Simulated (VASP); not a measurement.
Calculation: PBEsol GGA, VASP's PBE PAW potentials (set 64) (plane waves; VASP 6.6.1).

The input files of a VASP run:

POSCAR:
```
YS
1
    4.2826221269     0.0000000000     0.0000000000
   -2.1413110634     3.7088592377    -0.0000000000
    0.0000000000     0.0000000000     6.9916632955
Y S
2 2
Direct
  0.3333330000   0.6666670000   0.9999270798
  0.6666670000   0.3333330000   0.4999270798
  0.3333330000   0.6666670000   0.3750729202
  0.6666670000   0.3333330000   0.8750729202
```

### INCAR
```
LASPH=.TRUE.   # aspherical one-centre terms
LREAL=.FALSE.   # projection in real space or not
ISMEAR=0   # Gaussian
LWAVE=.FALSE.
EDIFF=1E-7
ALGO=Normal   # blocked Davidson
SIGMA=0.05   # width (eV)
GGA=PS   # PBEsol
NELM=100   # most electronic steps
ICHARG=11   # fixed density
PREC=Accurate
LMAXMIX=4   # l cut-off of mixed one-centre charges
SYSTEM=YS
LORBIT=11   # lm-projected
ENCUT=400   # plane-wave cut-off (eV)
LCHARG=.FALSE.
```

**KPOINTS**
```
k-points along high-symmetry lines
10
Line-mode
Reciprocal
  0.000000   0.000000   0.000000 ! GAMMA
  0.500000  -0.000000   0.000000 ! M

  0.500000  -0.000000   0.000000 ! M
  0.333333   0.333333   0.000000 ! K

  0.333333   0.333333   0.000000 ! K
  0.000000   0.000000   0.000000 ! GAMMA

  0.000000   0.000000   0.000000 ! GAMMA
  0.000000   0.000000   0.500000 ! A

  0.000000   0.000000   0.500000 ! A
  0.500000  -0.000000   0.500000 ! L

  0.500000  -0.000000   0.500000 ! L
  0.333333   0.333333   0.500000 ! H

  0.333333   0.333333   0.500000 ! H
  0.000000   0.000000   0.500000 ! A

  0.500000  -0.000000   0.500000 ! L
  0.500000  -0.000000   0.000000 ! M

  0.333333   0.333333   0.500000 ! H
  0.333333   0.333333   0.000000 ! K
```

POTCAR, in this order: Y_sv S (PBE.64 set). Program: vasp_std. Read from the step before: CHGCAR.

The resulting files:

### OSZICAR
```
       N       E                     dE             d eps       ncg     rms          rms(c)
DAV:   1     0.169189915133E+03    0.16919E+03   -0.14671E+04  3820   0.123E+03
DAV:   2    -0.109192548434E+02   -0.18011E+03   -0.17425E+03  4626   0.295E+02
DAV:   3    -0.274052223644E+02   -0.16486E+02   -0.16306E+02  6412   0.637E+01
DAV:   4    -0.284673842207E+02   -0.10622E+01   -0.10521E+01  5632   0.149E+01
DAV:   5    -0.284984989242E+02   -0.31115E-01   -0.31075E-01  5548   0.244E+00
DAV:   6    -0.284991659533E+02   -0.66703E-03   -0.66689E-03  5255   0.332E-01
DAV:   7    -0.284991827599E+02   -0.16807E-04   -0.16807E-04  5619   0.559E-02
DAV:   8    -0.284991833054E+02   -0.54555E-06   -0.54548E-06  5633   0.826E-03
DAV:   9    -0.284991833178E+02   -0.12404E-07   -0.12184E-07  3536   0.128E-03
   1 F= -.28499183E+02 E0= -.28496034E+02  d E =-.629884E-02
```

### OUTCAR
```
 val. band max:        4.3140458573   @ k =   0.5000   0.0000   0.1111

 cond. band min:       4.3373585795   @ k =   0.2593   0.2593   0.5000



 k-point     1 :       0.0000    0.0000    0.0000
  band No.  band energies     occupation
      1     -39.0421      2.00000
      2     -39.0336      2.00000
      3     -19.2894      2.00000
      4     -19.1006      2.00000
      5     -19.0978      2.00000
      6     -19.0977      2.00000
      7     -19.0747      2.00000
      8     -19.0747      2.00000
      9      -9.9955      2.00000
     10      -9.4957      2.00000
     11      -1.0684      2.00000
     12      -0.4689      2.00000
     13      -0.4689      2.00000
     14      -0.4519      2.00000
     15      -0.1935      2.00000
     16      -0.1935      2.00000
     17       3.9103      2.00000
     18       4.8345      0.00000
     19       4.8345      0.00000
     20       5.4678      0.00000
     21       6.2574      0.00000

 k-point     2 :       0.0556    0.0000    0.0000
  band No.  band energies     occupation
      1     -39.0419      2.00000
      2     -39.0335      2.00000
      3     -19.2881      2.00000
      4     -19.1017      2.00000
      5     -19.1012      2.00000
      6     -19.0988      2.00000
      7     -19.0795      2.00000
      8     -19.0753      2.00000
      9      -9.9816      2.00000
     10      -9.4888      2.00000
     11      -1.0519      2.00000
     12      -0.5081      2.00000
     13      -0.4588      2.00000
     14      -0.4409      2.00000
     15      -0.2149      2.00000
     16      -0.1816      2.00000
     17       4.0045      2.00000
     18       4.7503      0.00000
     19       4.8234      0.00000
     20       5.3598      0.00000
     21       6.3217      0.00000

 k-point     3 :       0.1111    0.0000    0.0000
  band No.  band energies     occupation
      1     -39.0412      2.00000
      2     -39.0331      2.00000
      3     -19.2842      2.00000
      4     -19.1128      2.00000
...
```

The density is held fixed in this step, so its total energy and stress have no physical meaning. The result is a metal: band 18 crosses the Fermi level, and the "val. band max" and "cond. band min" above are only the nearest levels below and above it on this path, not the edges of a gap.

The structure was generated: YS was put into the wurtzite type (P6_3mc), which need not be its known phase. It was relaxed first, which changed the volume by -30 %.
